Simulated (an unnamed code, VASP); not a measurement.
# PdS2 in two plane-wave programs, part 2 of 3

Wanted: the spread between two codes on one cell, functional and k mesh. The cell is taken from a series of runs on this material, whose earlier steps may have relaxed, scaled, displaced or heated it; both programs get it as it stands.

VASP 6.6.1 and the unnamed code.

So far: The structure; the unnamed code: zone-centre phonons, PBE, pair 1.

## (3) VASP: zone-centre phonons, PBE, pair 1

Level of this step: PBE; plane waves and PAW (Pd, S) (VASP).

The same cell, functional, mesh and smearing now go to VASP, with its own data sets.

Lines of VASP's logs that name or quote its potential files are left out.

Input file INCAR:

```
SYSTEM = PdS2
PREC = Accurate
ENCUT = 500
EDIFF = 1E-08
NELM = 120
ISMEAR = 1
SIGMA = 0.2
LREAL = .FALSE.
ALGO = Normal
GGA = PE
NBANDS = 17
LASPH = .TRUE.
LORBIT = 11
LWAVE = .FALSE.
LCHARG = .FALSE.
ISIF = 2
IBRION = 8
GGA_COMPAT = .FALSE.
NELMDL = -8
KPAR = 2
```

Input file POSCAR:

```
PdS2
1.0
    3.9858894130      0.0000000000      0.0000000000
   -1.9929447065      3.4518814883      0.0000000000
    0.0000000000      0.0000000000     30.0000000000
Pd S
1 2
Direct
    0.3333333333      0.6666666667      0.3333333333
    0.6666666666      0.3333333334      0.3676430173
    0.6666666666      0.3333333334      0.2990236492
```

Input file KPOINTS:

```
Automatic mesh
0
Gamma
12 12 1
0 0 0
```

PAW data sets: Pd and S (PBE family, release 64).

Started as:

```
$ mpirun -np 2 vasp_std
```

Numbers of over 12 decimals in the logs are rounded to 6 here.

The program printed:

```text
[banner, memory and clock lines left out]
running    2 mpi-ranks, on    1 nodes
 distrk:  each k-point on    1 cores,    2 groups
 distr:  one band on    1 cores,    1 groups

 POSCAR found type information on POSCAR PdS
 POSCAR found :  2 types and       3 ions
 LDA part: xc-table for (Slater+PW92), standard interpolation
 POSCAR, INCAR and KPOINTS ok, starting setup
 FFT: planning ... GRIDC
 FFT: planning ... GRID_SOFT
 FFT: planning ... GRID
 WAVECAR not read
 entering main loop
       N       E                     dE             d eps       ncg     rms          rms(c)
DAV:   1     0.175397073122E+03    0.17540E+03   -0.64721E+03   646   0.858E+02
DAV:   2     0.795874362503E+01   -0.16744E+03   -0.15978E+03  1041   0.161E+02
DAV:   3    -0.130098230949E+02   -0.20969E+02   -0.20771E+02   838   0.722E+01
DAV:   4    -0.134594638957E+02   -0.44964E+00   -0.44776E+00   888   0.127E+01
DAV:   5    -0.134696011876E+02   -0.10137E-01   -0.10131E-01   944   0.188E+00
DAV:   6    -0.134700649212E+02   -0.46373E-03   -0.46372E-03  1035   0.381E-01
DAV:   7    -0.134700749400E+02   -0.10019E-04   -0.10018E-04   961   0.432E-02
DAV:   8    -0.134700753907E+02   -0.45069E-06   -0.45074E-06  1051   0.735E-03    0.150E+01
DAV:   9    -0.133316552409E+02    0.13842E+00   -0.80716E-01   920   0.876E+00    0.918E+00
DAV:  10    -0.134602259364E+02   -0.12857E+00   -0.15430E+00   832   0.125E+01    0.321E+00
DAV:  11    -0.132536118508E+02    0.20661E+00   -0.78795E-01   772   0.827E+00    0.293E-01
DAV:  12    -0.132546061125E+02   -0.99426E-03   -0.33364E-02   966   0.103E+00    0.222E-01
DAV:  13    -0.132532698230E+02    0.13363E-02   -0.24966E-03   888   0.430E-01    0.136E-01
DAV:  14    -0.132528420870E+02    0.42774E-03   -0.98409E-04   891   0.311E-01    0.502E-02
[...]
DAV:  24    -0.132537718312E+02   -0.95094E-05   -0.41310E-07   822   0.267E-03    0.612E-04
DAV:  25    -0.132537743067E+02   -0.24755E-05   -0.39675E-08   965   0.876E-04    0.624E-04
DAV:  26    -0.132537759980E+02   -0.16913E-05   -0.24152E-08   805   0.625E-04    0.931E-05
DAV:  27    -0.132537765034E+02   -0.50539E-06   -0.18416E-09   801   0.231E-04    0.510E-05
DAV:  28    -0.132537768888E+02   -0.38543E-06   -0.13503E-09   724   0.155E-04    0.348E-05
DAV:  29    -0.132537769113E+02   -0.22477E-07    0.19771E-10   765   0.628E-05    0.658E-05
DAV:  30    -0.132537769412E+02   -0.29903E-07    0.17054E-10   775   0.730E-05    0.677E-06
DAV:  31    -0.132537769462E+02   -0.49758E-08    0.34838E-10   532   0.263E-05
   1 F= -.13253777E+02 E0= -.13254585E+02  d E =0.242302E-02
 Linear response reoptimize wavefunctions to high precision
DAV:   1    -0.132537769483E+02   -0.20823E-08    0.36600E-10   769   0.108E-05
DAV:   2    -0.132537769483E+02   -0.10914E-10    0.38367E-10   623   0.349E-06
 Linear response DOF=           4
 Linear response progress:
  Degree of freedom:   1/  4
       N       E                     dE             d eps       ncg     rms          rms(c)
RMM:   1    -0.266371766871E+00   -0.26637E+00   -0.28314E-01  4639   0.329E+00
RMM:   2    -0.262037401759E+00    0.43344E-02   -0.85114E-03  3908   0.543E-01    0.211E-01
RMM:   3    -0.262486191645E+00   -0.44879E-03   -0.26230E-04  3859   0.102E-01    0.124E-01
RMM:   4    -0.263401436056E+00   -0.91524E-03   -0.15194E-04  4140   0.770E-02    0.250E-02
RMM:   5    -0.263440411793E+00   -0.38976E-04   -0.57831E-06  4337   0.152E-02    0.108E-02
RMM:   6    -0.263433293821E+00    0.71180E-05   -0.34393E-07  4428   0.558E-03    0.154E-03
RMM:   7    -0.263423338965E+00    0.99549E-05   -0.44324E-07  4487   0.148E-03    0.786E-04
RMM:   8    -0.263420444327E+00    0.28946E-05   -0.53592E-07  4621   0.623E-04    0.171E-04
RMM:   9    -0.263421248618E+00   -0.80429E-06   -0.41833E-07  4676   0.234E-04    0.722E-05
RMM:  10    -0.263421449644E+00   -0.20103E-06   -0.10058E-07  4581   0.121E-04    0.404E-05
RMM:  11    -0.263421349368E+00    0.10028E-06   -0.89526E-08  4538   0.506E-05    0.115E-05
RMM:  12    -0.263421476132E+00   -0.12676E-06   -0.16541E-08  4593   0.327E-05    0.653E-06
RMM:  13    -0.263421516618E+00   -0.40486E-07   -0.21431E-08  4767   0.155E-05    0.221E-06
RMM:  14    -0.263421526980E+00   -0.10363E-07   -0.66662E-09  4530   0.112E-05    0.805E-07
RMM:  15    -0.263421528971E+00   -0.19906E-08   -0.75069E-09  4422   0.101E-05    0.321E-07
 first order change of Fermi-energy  -0.75694E-04
 force on displaced ion       1 direction 1 :   3.334  -0.006   0.000
 Linear response progress:
  Degree of freedom:   2/  4
       N       E                     dE             d eps       ncg     rms          rms(c)
RMM:   1    -0.277131317237E+00   -0.27713E+00   -0.25555E-01  1189   0.312E+00
RMM:   2    -0.273741146951E+00    0.33902E-02   -0.65918E-03  1051   0.499E-01    0.204E-01
RMM:   3    -0.273850351435E+00   -0.10920E-03   -0.51859E-04  1129   0.125E-01    0.112E-01
RMM:   4    -0.273938683493E+00   -0.88332E-04   -0.17358E-04  1121   0.639E-02    0.621E-02
RMM:   5    -0.274199607162E+00   -0.26092E-03   -0.63930E-05  1129   0.467E-02    0.624E-03
RMM:   6    -0.274204510677E+00   -0.49035E-05   -0.14890E-06  1169   0.728E-03    0.448E-03
RMM:   7    -0.274207549679E+00   -0.30390E-05   -0.23755E-07  1139   0.286E-03    0.796E-04
RMM:   8    -0.274209032909E+00   -0.14832E-05   -0.10585E-08  1150   0.670E-04    0.576E-04
RMM:   9    -0.274210549536E+00   -0.15166E-05   -0.49932E-09  1154   0.590E-04    0.877E-05
RMM:  10    -0.274210721439E+00   -0.17190E-06    0.47148E-08  1168   0.136E-04    0.658E-05
RMM:  11    -0.274211213912E+00   -0.49247E-06   -0.65153E-09  1221   0.265E-04    0.298E-05
RMM:  12    -0.274211316381E+00   -0.10247E-06    0.32634E-08  1237   0.115E-04    0.271E-05
RMM:  13    -0.274211344158E+00   -0.27777E-07    0.20738E-08  1254   0.111E-04    0.173E-05
RMM:  14    -0.274211291699E+00    0.52459E-07    0.44353E-08  1264   0.101E-04    0.115E-05
RMM:  15    -0.274211295117E+00   -0.34175E-08    0.35697E-08  1277   0.445E-05    0.727E-06
 first order change of Fermi-energy   0.78456E-03
 force on displaced ion       1 direction 3 :  -0.000   0.000  -1.318
 Linear response progress:
  Degree of freedom:   3/  4
       N       E                     dE             d eps       ncg     rms          rms(c)
RMM:   1    -0.108037966517E+00   -0.10804E+00   -0.22352E-02  6204   0.198E+00
RMM:   2    -0.101723725834E+00    0.63142E-02   -0.57381E-03  4208   0.426E-01    0.135E-01
RMM:   3    -0.101698021022E+00    0.25705E-04   -0.26512E-04  3999   0.958E-02    0.727E-02
RMM:   4    -0.101825959433E+00   -0.12794E-03   -0.54893E-05  4301   0.463E-02    0.169E-02
RMM:   5    -0.101878508134E+00   -0.52549E-04   -0.14515E-06  4562   0.114E-02    0.545E-03
RMM:   6    -0.101882168342E+00   -0.36602E-05   -0.54469E-07  4577   0.392E-03    0.110E-03
RMM:   7    -0.101882167679E+00    0.66347E-09    0.86335E-07  4675   0.103E-03    0.474E-04
RMM:   8    -0.101882065317E+00    0.10236E-06    0.64826E-08  4669   0.375E-04    0.166E-04
RMM:   9    -0.101882011535E+00    0.53782E-07    0.13157E-07  4623   0.155E-04    0.527E-05
RMM:  10    -0.101882073623E+00   -0.62088E-07   -0.27281E-09  4612   0.897E-05    0.203E-05
RMM:  11    -0.101882096278E+00   -0.22655E-07    0.59704E-09  4699   0.458E-05    0.103E-05
RMM:  12    -0.101882118315E+00   -0.22037E-07   -0.68773E-10  4417   0.314E-05    0.422E-06
RMM:  13    -0.101882124129E+00   -0.58143E-08    0.40607E-08  4690   0.220E-05    0.134E-06
 first order change of Fermi-energy  -0.12822E-04
 force on displaced ion       2 direction 1 :  -0.392  -0.002  -0.002
 Linear response progress:
  Degree of freedom:   4/  4
       N       E                     dE             d eps       ncg     rms          rms(c)
RMM:   1    -0.133814268480E+00   -0.13381E+00    0.19162E-03  1490   0.190E+00
RMM:   2    -0.131549081374E+00    0.22652E-02   -0.31132E-03  1093   0.337E-01    0.487E-01
RMM:   3    -0.131640794945E+00   -0.91714E-04   -0.62446E-04  1144   0.138E-01    0.283E-01
RMM:   4    -0.131901401212E+00   -0.26061E-03   -0.67973E-04  1171   0.131E-01    0.939E-02
RMM:   5    -0.131801368787E+00    0.10003E-03   -0.27550E-04  1148   0.906E-02    0.151E-02
RMM:   6    -0.131736327544E+00    0.65041E-04   -0.19743E-05  1193   0.245E-02    0.749E-03
RMM:   7    -0.131728753559E+00    0.75740E-05   -0.20181E-06  1154   0.776E-03    0.318E-03
RMM:   8    -0.131739786405E+00   -0.11033E-04   -0.17515E-07  1143   0.252E-03    0.107E-03
RMM:   9    -0.131741922355E+00   -0.21359E-05   -0.27923E-08  1172   0.916E-04    0.290E-04
RMM:  10    -0.131742716715E+00   -0.79436E-06   -0.23796E-08  1185   0.523E-04    0.173E-04
RMM:  11    -0.131745505654E+00   -0.27889E-05   -0.52003E-08  1213   0.438E-04    0.114E-04
RMM:  12    -0.131747290455E+00   -0.17848E-05   -0.12139E-07  1254   0.480E-04    0.638E-05
RMM:  13    -0.131748121329E+00   -0.83087E-06   -0.20534E-07  1250   0.304E-04    0.398E-05
RMM:  14    -0.131748583787E+00   -0.46246E-06   -0.13737E-07  1263   0.213E-04    0.179E-05
RMM:  15    -0.131748652605E+00   -0.68818E-07   -0.57396E-08  1264   0.153E-04    0.131E-05
RMM:  16    -0.131748712683E+00   -0.60078E-07   -0.51084E-08  1267   0.844E-05    0.543E-06
RMM:  17    -0.131748715837E+00   -0.31539E-08   -0.13429E-08  1259   0.440E-05    0.395E-06
 first order change of Fermi-energy  -0.11266E+01
 force on displaced ion       2 direction 3 :   0.000  -0.000 -15.080
 Linear response finished
```

Parts of OUTCAR (step 3):

```text
ion  position               nearest neighbor table
   1  0.333  0.667  0.333-   2 2.52   2 2.52   2 2.52   3 2.52   3 2.52   3 2.52
   2  0.667  0.333  0.368-   3 2.06   1 2.52   1 2.52   1 2.52
   3  0.667  0.333  0.299-   2 2.06   1 2.52   1 2.52   1 2.52

  LATTYP: Found a hexagonal cell.
 ALAT       =     3.9858894130
 C/A-ratio  =     7.5265510132

 Subroutine GETGRP returns: Found 12 space group operations
 (whereof  6 operations were pure point group operations)

The static configuration has the point symmetry C_3v.
 The point group associated with its full space group is D_3h.

 Found     19 irreducible k-points:

   k-points           NKPTS =     19   k-points in BZ     NKDIM =     19   number of bands    NBANDS=     17

   dimension x,y,z NGX =    30 NGY =   30 NGZ =  224
   dimension x,y,z NGXF=    60 NGYF=   60 NGZF=  448

   ENCUT  =  500.0 eV  36.75 Ry    6.06 a.u.   7.27  7.27 54.70*2*pi/ulx,y,z

   NELECT =      22.0000    total number of electrons

 k-points in reciprocal lattice and weights: Automatic mesh
   0.00000000  0.00000000  0.00000000       0.007
   0.08333333 -0.00000000  0.00000000       0.042
   0.16666667 -0.00000000  0.00000000       0.042
   0.25000000 -0.00000000  0.00000000       0.042
   0.33333333  0.00000000  0.00000000       0.042
   0.41666667  0.00000000  0.00000000       0.042
   0.50000000 -0.00000000  0.00000000       0.021
   0.08333333  0.08333333  0.00000000       0.042
   0.16666667  0.08333333  0.00000000       0.083
[...]
0.33333333  0.25000000  0.00000000       0.083
   0.33333333  0.33333333  0.00000000       0.014

 average (electrostatic) potential at core
       1 -83.4906       2 -95.9109       3 -95.9109

  Total       -1.2640417     -1.2640417     -0.3071749      0.0000000      0.0000000     -0.0000000
  in kB       -4.9064750     -4.9064750     -1.1923230      0.0000000      0.0000000     -0.0000000
  external PRESSURE =      -3.6684244 kB  Pullay stress =       0.0000000 kB

  energy-cutoff  :      500.00
  volume of cell :      412.76
      direct lattice vectors                 reciprocal lattice vectors
     3.985889413  0.000000000  0.000000000     0.250885034  0.144848542  0.000000000
    -1.992944707  3.451881488  0.000000000     0.000000000  0.289697084  0.000000000
     0.000000000  0.000000000 30.000000000     0.000000000  0.000000000  0.033333333

 POSITION                                       TOTAL-FORCE (eV/Angst)
 -----------------------------------------------------------------------------------
     -0.00000      2.30125     10.00000         0.000000      0.000000      0.000000
      1.99294      1.15063     11.02929        -0.000000     -0.000000     -0.138332
      1.99294      1.15063      8.97071        -0.000000     -0.000000      0.138332
 -----------------------------------------------------------------------------------
    total drift:                                0.000000     -0.000000     -0.000031

 Eigenvectors and eigenvalues of the dynamical matrix
 ----------------------------------------------------

   1 f  =   14.996918 THz    94.228415 2PiTHz  500.243342 cm-1    62.022242 meV
             X         Y         Z           dx          dy          dz
     -0.000000  2.301254 10.000000     0.000000    0.000000    0.000000
      1.992945  1.150627 11.029291    -0.000000   -0.000000   -0.707107
      1.992945  1.150627  8.970709     0.000000    0.000000    0.707107

   2 f  =    4.319767 THz    27.141896 2PiTHz  144.091912 cm-1    17.865112 meV
             X         Y         Z           dx          dy          dz
     -0.000000  2.301254 10.000000     0.000000    0.000000   -0.000000
      1.992945  1.150627 11.029291     0.707107    0.000000    0.000000
      1.992945  1.150627  8.970709    -0.707107   -0.000000    0.000000

   3 f  =    4.319767 THz    27.141896 2PiTHz  144.091912 cm-1    17.865112 meV
             X         Y         Z           dx          dy          dz
     -0.000000  2.301254 10.000000     0.000000   -0.000000   -0.000000
      1.992945  1.150627 11.029291    -0.000000    0.707107    0.000000
      1.992945  1.150627  8.970709     0.000000   -0.707107    0.000000

   4 f  =    2.827129 THz    17.763375 2PiTHz   94.302872 cm-1    11.692061 meV
             X         Y         Z           dx          dy          dz
     -0.000000  2.301254 10.000000     0.000000    0.000000    0.615329
      1.992945  1.150627 11.029291     0.000000    0.000000   -0.557391
      1.992945  1.150627  8.970709    -0.000000   -0.000000   -0.557391

   5 f  =    0.002413 THz     0.015164 2PiTHz    0.080504 cm-1     0.009981 meV
             X         Y         Z           dx          dy          dz
     -0.000000  2.301254 10.000000     0.056926   -0.787537    0.000000
      1.992945  1.150627 11.029291     0.031283   -0.432774    0.000000
      1.992945  1.150627  8.970709     0.031283   -0.432774    0.000000

   6 f  =    0.002413 THz     0.015164 2PiTHz    0.080504 cm-1     0.009981 meV
             X         Y         Z           dx          dy          dz
     -0.000000  2.301254 10.000000    -0.787537   -0.056926    0.000000
      1.992945  1.150627 11.029291    -0.432774   -0.031283    0.000000
      1.992945  1.150627  8.970709    -0.432774   -0.031283    0.000000

   7 f/i=    0.007594 THz     0.047712 2PiTHz    0.253293 cm-1     0.031404 meV
             X         Y         Z           dx          dy          dz
     -0.000000  2.301254 10.000000     0.000000   -0.000000   -0.788270
      1.992945  1.150627 11.029291     0.000000   -0.000000   -0.435103
      1.992945  1.150627  8.970709     0.000000   -0.000000   -0.435103

   8 f/i=    4.509549 THz    28.334335 2PiTHz  150.422380 cm-1    18.649990 meV
             X         Y         Z           dx          dy          dz
     -0.000000  2.301254 10.000000     0.000001    0.613632   -0.000000
      1.992945  1.150627 11.029291    -0.000001   -0.558326   -0.000000
      1.992945  1.150627  8.970709    -0.000001   -0.558326   -0.000000

   9 f/i=    4.509549 THz    28.334335 2PiTHz  150.422380 cm-1    18.649990 meV
             X         Y         Z           dx          dy          dz
     -0.000000  2.301254 10.000000    -0.613632    0.000001    0.000000
      1.992945  1.150627 11.029291     0.558326   -0.000001   -0.000000
      1.992945  1.150627  8.970709     0.558326   -0.000001   -0.000000

 ELASTIC MODULI CONTR FROM IONIC RELAXATION (kBar)
 Direction    XX          YY          ZZ          XY          YZ          ZX
 --------------------------------------------------------------------------------
 XX         -13.1074    -13.1074    -56.6130      0.0000      0.0000     -0.0000
 YY         -13.1074    -13.1074    -56.6130      0.0000      0.0000     -0.0000
 ZZ         -56.6130    -56.6130   -244.5210      0.0000      0.0000     -0.0000
 XY           0.0000      0.0000      0.0000      0.0000      0.0000     -0.0000
 YZ           0.0000      0.0000      0.0000      0.0000    -22.9979      0.0000
 ZX          -0.0000     -0.0000     -0.0000     -0.0000      0.0000    -16.0601
 --------------------------------------------------------------------------------
```

Energies printed during the response cycles are not total energies of the cell.

## (4) Comparison

Known differences besides the potentials themselves: the unnamed code cuts the interaction across the vacuum, VASP repeats the sheet without a dipole correction; the data sets hold 30 valence electrons in the unnamed code (on its PAW soft_1 files) and 22 in VASP; the cutoff is 420 eV in the unnamed code and 500 eV in VASP. Total energies have different zeros and are not compared.

The two programs side by side:

```tsv
quantity	unnamed code	VASP	difference
optical mode 1 to 2 (imaginary, printed as negative) (cm⁻¹)	-150.1	-150.4	+0.3
optical mode 3 (cm⁻¹)	94.8	94.3	+0.56 %
optical mode 4 to 5 (cm⁻¹)	139.6	144.1	-3.13 %
optical mode 6 (cm⁻¹)	509.6	500.2	+1.88 %
```

Modes are paired by rising frequency, not by their patterns, so a pair may set unlike modes beside each other; they are those without the splitting of longitudinal modes. Where the cell holds vacuum, a pressure given here is an average over it and none of the material.

(Continued in part 3 of 3.)

[Lines on the potential files, build, host, timing and source positions are cut from VASP's logs without a mark.]

[Logs are printed without paths, hosts, clocks, repeated set-up lines and the standing remarks that a program may print on its own settings, such as how far it seeks lower states.]

[Hosts, paths, dates, database ids (printed as entryN), source tags and the programs' standing remarks are cut or masked in the printed files.]

[VASP runs that did not converge can be left out without a line of their own.]
